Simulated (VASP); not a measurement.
# GeBr4 (Im-3m) in VASP: single point with PBE

Aim: the single point of GeBr4 with PBE.

All numbers are computed with VASP 6.6.1; they aren't measurements. Logs are shortened: lines on timing, memory, paths and dates and some standing lists are left out, and cuts for length are marked.

**1. The cell of the first run**

Symmetry: Im-3m, No. 229, cubic system. The conventional cell has a = 6.737 Å, b = 6.737 Å, c = 6.737 Å, α = 90.00°, β = 90.00°, γ = 90.00°. Within 3.8 Å of Ge (site symmetry m-3m) lie 8 Br at 2.92 Å. Br (site symmetry -3m) has 2 Ge at 2.92 Å and 6 Br at 3.37 Å within 3.8 Å.

The cell was built from a structure type or drawn by symmetry, and may not be a known phase.

**2. Single point, PBE**

File INCAR:

```
  PREC = Accurate
  ENCUT = 500
  EDIFF = 1E-6
  ISMEAR = 0
  SIGMA = 0.15
  LREAL = F
  LASPH = T
  NELM = 120
  ALGO = Normal
  ISIF = 2
  LWAVE = F
  LCHARG = F
  GGA = PE
  NBANDS = 29
  GGA_COMPAT = F
```

File KPOINTS:

```
regular mesh
0
Gamma
  3 3 3
```

File POSCAR:

```
GeBr4
1.0
   -3.3684596413      3.3684596413      3.3684596413
    3.3684596413     -3.3684596413      3.3684596413
    3.3684596413      3.3684596413     -3.3684596413
Ge Br
1 4
Direct
    0.0000000000      0.0000000000      0.0000000000
    0.5000000000      0.5000000000      0.5000000000
    0.5000000000      0.0000000000      0.0000000000
    0.0000000000      0.0000000000      0.5000000000
    0.0000000000      0.5000000000      0.0000000000
```

Potentials or basis: VASP PAW PBE potentials, release 64 (Ge_d, Br).

Started as:

```console
> cat potpaw_PBE.64/Ge_d/POTCAR potpaw_PBE.64/Br/POTCAR > POTCAR
> mpirun -np 1 vasp_std > vasp.out
```

OUTCAR:

```text
PREC = Accurate
   ENCUT = 500
   EDIFF = 1E-6
   ISMEAR = 0
   LREAL = F
   LASPH = T
   NELM = 120
   ISIF = 2
   GGA = PE

 ion  position               nearest neighbor table
   1  0.000  0.000  0.000-
   2  0.500  0.500  0.500-
   3  0.500  0.000  0.000-
   4  0.000  0.000  0.500-
   5  0.000  0.500  0.000-

  LATTYP: Found a body centered cubic cell.
 ALAT       =     6.7369192826

  Lattice vectors:

 A1 = (  -3.3684596413,   3.3684596413,   3.3684596413)
 A2 = (   3.3684596413,  -3.3684596413,   3.3684596413)
 A3 = (   3.3684596413,   3.3684596413,  -3.3684596413)

Analysis of symmetry for initial positions (statically):
=====================================================================
 Subroutine PRICEL returns:
 Original cell was already a primitive cell.

 Routine SETGRP: Setting up the symmetry group for a
 body centered cubic supercell.

 Subroutine GETGRP returns: Found 48 space group operations
 (whereof 48 operations were pure point group operations)
 out of a pool of 48 trial point group operations.

The static configuration has the point symmetry O_h .

Analysis of symmetry for dynamics (positions and initial velocities):
=====================================================================
 Subroutine PRICEL returns:
 Original cell was already a primitive cell.

 Routine SETGRP: Setting up the symmetry group for a
 body centered cubic supercell.

 Subroutine GETGRP returns: Found 48 space group operations
 (whereof 48 operations were pure point group operations)
 out of a pool of 48 trial point group operations.

The dynamic configuration has the point symmetry O_h .

 Subroutine INISYM returns: Found 48 space group operations
 (whereof 48 operations are pure point group operations),
 and found     1 'primitive' translations

----------------------------------------------------------------------------------------

                                     Primitive cell

  volume of cell :     152.8812

  direct lattice vectors                    reciprocal lattice vectors
    -3.368459641  3.368459641  3.368459641     0.000000000  0.148435800  0.148435800
     3.368459641 -3.368459641  3.368459641     0.148435800  0.000000000  0.148435800
     3.368459641  3.368459641 -3.368459641     0.148435800  0.148435800  0.000000000

  length of vectors
     5.834343242  5.834343242  5.834343242     0.209919921  0.209919921  0.209919921

  position of ions in fractional coordinates (direct lattice)
     0.000000000  0.000000000  0.000000000
     0.500000000  0.500000000  0.500000000
     0.500000000  0.000000000  0.000000000
     0.000000000  0.000000000  0.500000000
     0.000000000  0.500000000  0.000000000

  ion indices of the primitive-cell ions
   primitive index   ion index
                 1           1
                 2           2
                 3           3
                 4           4
                 5           5

----------------------------------------------------------------------------------------

 KPOINTS: regular mesh

Automatic generation of k-mesh.
 Grid dimensions read from file:
 generate k-points for:    3    3    3

 Generating k-lattice:

  Cartesian coordinates                     Fractional coordinates (reciprocal lattice)
     0.000000000  0.049478600  0.049478600     0.333333333  0.000000000  0.000000000
     0.049478600  0.000000000  0.049478600     0.000000000  0.333333333  0.000000000
     0.049478600  0.049478600  0.000000000     0.000000000  0.000000000  0.333333333

  Length of vectors
     0.069973307  0.069973307  0.069973307

  Shift w.r.t. Gamma in fractional coordinates (k-lattice)
     0.000000000  0.000000000  0.000000000

 Subroutine IBZKPT returns following result:
 ===========================================

 Found      4 irreducible k-points:

 Following reciprocal coordinates:
            Coordinates               Weight
  0.000000  0.000000  0.000000      1.000000
  0.333333  0.000000  0.000000     12.000000
  0.333333  0.333333  0.000000      8.000000
 -0.333333  0.333333  0.333333      6.000000
   k-points           NKPTS =      4   k-points in BZ     NKDIM =      4   number of bands    NBANDS=     29
   number of dos      NEDOS =    301   number of ions     NIONS =      5
   total plane-waves  NPLWV = 110592
   dimension x,y,z NGX =    48 NGY =   48 NGZ =   48
   dimension x,y,z NGXF=    96 NGYF=   96 NGZF=   96
   ions per type =               1   4
   NGX,Y,Z   is equivalent  to a cutoff of  13.68, 13.68, 13.68 a.u.
   NGXF,Y,Z  is equivalent  to a cutoff of  27.35, 27.35, 27.35 a.u.
 SYSTEM =  unknown system
   PREC   = accura    normal or accurate (medium, high low for compatibility)
   ISTART =      0    job   : 0-new  1-cont  2-samecut
   ICHARG =      2    charge: 1-file 2-atom 10-const
   ISPIN  =      1    spin polarized calculation?
   LNONCOLLINEAR =      F non collinear calculations
   LSORBIT =      F    spin-orbit coupling
   LASPH  =      T    aspherical Exc in radial PAW
   ENCUT  =  500.0 eV  36.75 Ry    6.06 a.u.  10.64 10.64 10.64*2*pi/ulx,y,z
   NELM   =    120;   NELMIN=  2; NELMDL= -5     # of ELM steps
   EDIFF  = 0.1E-05   stopping-criterion for ELM
   LREAL  =      F    real-space projection
   EDIFFG = 0.1E-04   stopping-criterion for IOM
   NSW    =      0    number of steps for IOM
   IBRION =     -1    ionic relax: 0-MD 1-quasi-New 2-CG
   NFREE  =      0    steps in history (QN), initial steepest desc. (CG)
   ISIF   =      2    stress and relaxation
   ISYM   =      2    0-nonsym 1-usesym 2-fastsym
   POTIM  = 0.5000    time-step for ionic-motion
   TEBEG  =    0.0;   TEEND  =   0.0 temperature during run
   PSTRESS=    0.0 pullay stress
   NELECT =      42.0000    total number of electrons
   NUPDOWN=      -1.0000    fix difference up-down
   EMIN   =  10.00;   EMAX   =-10.00  energy-range for DOS
   EFERMI =   0.00;   METHOD = LEGACY
   ISMEAR =     0;   SIGMA  =   0.15  broadening in eV -4-tet -1-fermi 0-gaus
   EFERMI_NEDOS =   21; number of points for ismear=-14 and -15
   IALGO  =     38    algorithm
   IMIX   =      4    mixing-type and parameters
     AMIX     =   0.40;   BMIX     =  1.00
     AMIX_MAG =   1.60;   BMIX_MAG =  1.00
  volume/ion in A,a.u.               =      30.58       206.34
  Fermi-wavevector in a.u.,A,eV,Ry     =   1.064241  2.011124 15.410075  1.132609
  Thomas-Fermi vector in A             =   2.199753
   LORBIT       =      0    0 simple, 1 ext, 2 COOP (PROOUT), +10 PAW based schemes
   GGA     = PE    functional components
   LHFCALC =     F    Hartree Fock is set to
   AEXX    =    0.0000 exact exchange contribution
   IVDW    =     0    specifies the selected vdW correction
   LEPSILON=     F    determine dielectric tensor
   LRPA    =     F    only Hartree local field effects (RPA)
 non-spin polarized calculation
 Gauss-broadening in eV      SIGMA  =   0.15
  energy-cutoff  :      500.00
  volume of cell :      152.88
 maximum number of plane-waves:      3925
 NGX is ok and might be reduce to    42
   NGX = 21   NGY = 21   NGZ = 21

 number of electron      41.9999998 magnetization

 Free energy of the ion-electron system (eV)
  ---------------------------------------------------
  ext. energy  EPLUGINS =         0.00000000
  ---------------------------------------------------
  free energy    TOTEN  =       -11.12048920 eV

  energy without entropy =      -11.05610446  energy(sigma->0) =      -11.08829683

 E-fermi :   0.5886     XC(G=0):  -8.3767

 val. band max:        0.5750426381   @ k =   0.0000   0.0000   0.0000
 cond. band min:       0.8751270654   @ k =   0.3333   0.0000   0.0000
 fundamental gap:      0.3000844273
 Fermi energy:         0.5886347478

 k-point     1 :       0.0000    0.0000    0.0000
  band No.  band energies     occupation
      1     -23.8827      2.00000
      2     -23.8827      2.00000
      3     -23.8827      2.00000
      4     -23.8792      2.00000
      5     -23.8792      2.00000
      6     -14.1179      2.00000
[... 21 lines left out ...]
     28       6.6105      0.00000
     29       9.0377      0.00000

 k-point     2 :       0.3333    0.0000    0.0000
  band No.  band energies     occupation
      1     -23.8827      2.00000
      2     -23.8824      2.00000
      3     -23.8822      2.00000
      4     -23.8792      2.00000
      5     -23.8792      2.00000
      6     -13.8326      2.00000
[... 21 lines left out ...]
     28       7.9900      0.00000
     29       9.8000      0.00000

 k-point     3 :       0.3333    0.3333    0.0000
  band No.  band energies     occupation
      1     -23.8826      2.00000
      2     -23.8822      2.00000
      3     -23.8822      2.00000
      4     -23.8792      2.00000
      5     -23.8792      2.00000
      6     -13.4486      2.00000
[... 21 lines left out ...]
     28       9.1836      0.00000
     29       9.8446      0.00000

 k-point     4 :      -0.3333    0.3333    0.3333
  band No.  band energies     occupation
      1     -23.8822      2.00000
      2     -23.8822      2.00000
      3     -23.8822      2.00000
      4     -23.8792      2.00000
      5     -23.8792      2.00000
      6     -13.6458      2.00000
[... 21 lines left out ...]
     28       8.9714      0.00000
     29       9.9385      0.00000

------------------------ aborting loop because EDIFF is reached ----------------------------------------

  FORCE on cell =-STRESS in cart. coord.  units (eV):
  Direction    XX          YY          ZZ          XY          YZ          ZX
  --------------------------------------------------------------------------------------
  -------------------------------------------------------------------------------------
  Total        0.1157146      0.1157146      0.1157146      0.0000000     -0.0000000      0.0000000
  in kB        1.2126761      1.2126761      1.2126761      0.0000000     -0.0000000      0.0000000
  external PRESSURE =       1.2126761 kB  Pullay stress =       0.0000000 kB

 VOLUME and BASIS-vectors are now :
 -----------------------------------------------------------------------------
  energy-cutoff  :      500.00
  volume of cell :      152.88
      direct lattice vectors                 reciprocal lattice vectors
    -3.368459641  3.368459641  3.368459641     0.000000000  0.148435800  0.148435800
     3.368459641 -3.368459641  3.368459641     0.148435800  0.000000000  0.148435800
     3.368459641  3.368459641 -3.368459641     0.148435800  0.148435800  0.000000000

 POSITION                                       TOTAL-FORCE (eV/Angst)
 -----------------------------------------------------------------------------------
      0.00000      0.00000      0.00000         0.000000     -0.000000      0.000000
      1.68423      1.68423      1.68423        -0.000000     -0.000000     -0.000000
     -1.68423      1.68423      1.68423         0.000000      0.000000      0.000000
      1.68423      1.68423     -1.68423        -0.000000     -0.000000      0.000000
      1.68423     -1.68423      1.68423         0.000000      0.000000     -0.000000
 -----------------------------------------------------------------------------------
    total drift:                                0.000000      0.000000     -0.000000

  FREE ENERGIE OF THE ION-ELECTRON SYSTEM (eV)
  ---------------------------------------------------
  free  energy   TOTEN  =       -11.1204891956 eV

  energy  without entropy=      -11.0561044564  energy(sigma->0) =      -11.08829683
```

Run time: 41 s. Hardware: 1 thread of Intel Xeon 8259CL, shared host; peak memory 0.31 GiB.

Results:

```
Free energy            : -11.1205 eV
Pressure               : 0.1 GPa
Band gap on the k mesh : zero (bands 21 and 22 overlap by 0.83 eV)
```

Caveat: the k points lie up to 0.44 Å⁻¹ apart, too coarse for converged energies and pressures of a metal.
